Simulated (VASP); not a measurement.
CsB5:

```
Cs B
1.0
     0.00000    3.53766    3.53766
     3.53766    0.00000    3.53766
     3.53766    3.53766    0.00000
Cs B
1 5
Direct
  0.00000 0.00000 0.00000
  0.25000 0.25000 0.25000
  0.12500 0.62500 0.62500
  0.62500 0.62500 0.62500
  0.62500 0.12500 0.62500
  0.62500 0.62500 0.12500
```

The cell was built by a generator and needn't be a form met in nature.

The cell isn't the ideal one: species swapped into the HoCu5 type (F-43m, No. 216).

```yaml
Program: VASP 6.6.1
Task: relaxation of cell and atoms
Functional: PBE
Potentials_or_basis: VASP PAW PBE potentials, release 64 (Cs_sv, B)
Cutoff: 600 eV
k_mesh: 4 × 4 × 4
Occupations: gaussian, width 0.1 eV
Spin: no spin polarisation
```

At the start: pressure -7.6 GPa; volume 14.76 Å³/atom.

How do energy, volume and symmetry change on relaxing?

Over 29 steps the energy falls by 450.7 meV/atom and the volume is 16.03 Å³/atom (+8.6 %); space group F-43m (No. 216, to 0.05 Å).

The path:
```
step  energy change (eV)  largest force (eV/Å)  pressure (GPa)  volume (Å³)
   1              0.0000                0.0774           -7.65        88.55
   2             -0.3106                0.0629           -3.26        79.82
   3             -0.3551                0.0626           -0.34        76.02
   4             -0.3556                0.0637            0.05        75.58
   5             -0.3566                0.0920            0.05        75.59
   6             -0.3622                0.1825            0.04        75.60
   7             -0.3849                0.3710            0.05        75.62
   8             -0.4731                0.6954            0.37        75.66
   9             -0.8247                1.5839            1.42        75.73
  10             -2.0127                1.3509            5.91        75.89
  11              7.1753               25.9978           67.34        76.19
  12             -2.0960                1.1081            6.77        75.90
  13             -2.1712                0.8485           12.42        75.97
  14             -2.2101                0.1509            9.62        75.94
  15             -2.2118                0.0753           10.25        75.95
  16             -2.2318                0.0277            9.83        76.27
  17             -2.2871                0.1116            8.58        77.23
  18             -2.3766                0.3762            6.26        79.19
  19             -2.4776                0.8503            2.30        83.19
  20             -2.4216                1.5717           -3.30        91.61
  21             -2.4931                1.1329            0.05        86.02
  22             -2.5485                0.9764            0.03        87.17
  23             -2.6637                0.4255            0.40        90.69
  24             -2.6275                1.1896            2.44        98.00
  25             -2.6967                0.0943            1.02        93.38
  26             -2.6971                0.1641            1.11        93.73
  27             -2.7029                0.0539            0.48        95.03
  28             -2.7044                0.0420           -0.05        96.21
  29             -2.7044                0.0381           -0.02        96.16
```

Final structure:
```cif
data_structure
_symmetry_space_group_name_H-M 'P 1'
_symmetry_Int_Tables_number 1
_cell_length_a 5.1424
_cell_length_b 5.1424
_cell_length_c 5.1424
_cell_angle_alpha 60.000
_cell_angle_beta 60.000
_cell_angle_gamma 60.000
_cell_volume 96.16
loop_
_atom_site_label
_atom_site_type_symbol
_atom_site_fract_x
_atom_site_fract_y
_atom_site_fract_z
_atom_site_occupancy
Cs1 Cs 0.00000 0.00000 0.00000 1
B1 B 0.25000 0.25000 0.25000 1
B2 B 0.24681 0.58439 0.58439 1
B3 B 0.58439 0.58439 0.58439 1
B4 B 0.58439 0.24681 0.58439 1
B5 B 0.58439 0.58439 0.24681 1
```

Caveat: the k mesh is coarse (spacing up to 0.38 Å⁻¹), so the values aren't converged.

The PBE cell relaxation behind this (6 atoms in its input) took 7.3 min of wall time on one MPI rank of Intel Xeon Platinum 8375C (Ice Lake). The command was `mpirun -np 1 vasp_std > vasp.out`. The host was shared with other jobs.
